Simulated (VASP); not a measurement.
Input:

```yaml
crystal:
  lattice:
    - [0.00000, 1.89356, 1.89356]
    - [1.89356, 0.00000, 1.89356]
    - [1.89356, 1.89356, 0.00000]
  atoms:
    - { symbol: Ru, position: [0.00000, 0.00000, 0.00000] }
```

Level of theory: r2SCAN meta-GGA with spin-orbit coupling, VASP's PBE PAW potentials (set 64) (plane waves; VASP 6.6.1). Settings: 400 eV cut-off, 15×15×15 Γ-centred mesh, Gaussian smearing of 0.050 eV, potentials Ru_pv.

Question: Give the energies of bands 7 to 18 at the high-symmetry points, in eV from the Fermi level.

Answer: 
```json
[
 {"band": "7", "Γ": "-8.22", "X": "-6.64", "U": "-5.68", "L": "-6.31", "W": "-5.10"},
 {"band": "8", "Γ": "-8.22", "X": "-6.64", "U": "-5.68", "L": "-6.31", "W": "-5.10"},
 {"band": "9", "Γ": "-2.72", "X": "-6.16", "U": "-4.74", "L": "-2.90", "W": "-3.58"},
 {"band": "10", "Γ": "-2.72", "X": "-6.16", "U": "-4.74", "L": "-2.90", "W": "-3.58"},
 {"band": "11", "Γ": "-2.72", "X": "1.77", "U": "-1.51", "L": "-2.66", "W": "-3.57"},
 {"band": "12", "Γ": "-2.72", "X": "1.77", "U": "-1.51", "L": "-2.66", "W": "-3.57"},
 {"band": "13", "Γ": "-2.51", "X": "2.30", "U": "0.20", "L": "1.13", "W": "-0.47"},
 {"band": "14", "Γ": "-2.51", "X": "2.30", "U": "0.20", "L": "1.13", "W": "-0.47"},
 {"band": "15", "Γ": "-0.09", "X": "2.52", "U": "1.62", "L": "1.78", "W": "2.40"},
 {"band": "16", "Γ": "-0.09", "X": "2.52", "U": "1.62", "L": "1.78", "W": "2.40"},
 {"band": "17", "Γ": "-0.09", "X": "3.87", "U": "8.57", "L": "1.93", "W": "8.57"},
 {"band": "18", "Γ": "-0.09", "X": "3.87", "U": "8.57", "L": "1.93", "W": "8.57"}
]
```

It has no gap at this level: it comes out as a metal or semimetal.

The structure comes from a computed database's Ru entry (Fm-3m); how it stands against other phases isn't given here. It was relaxed first.
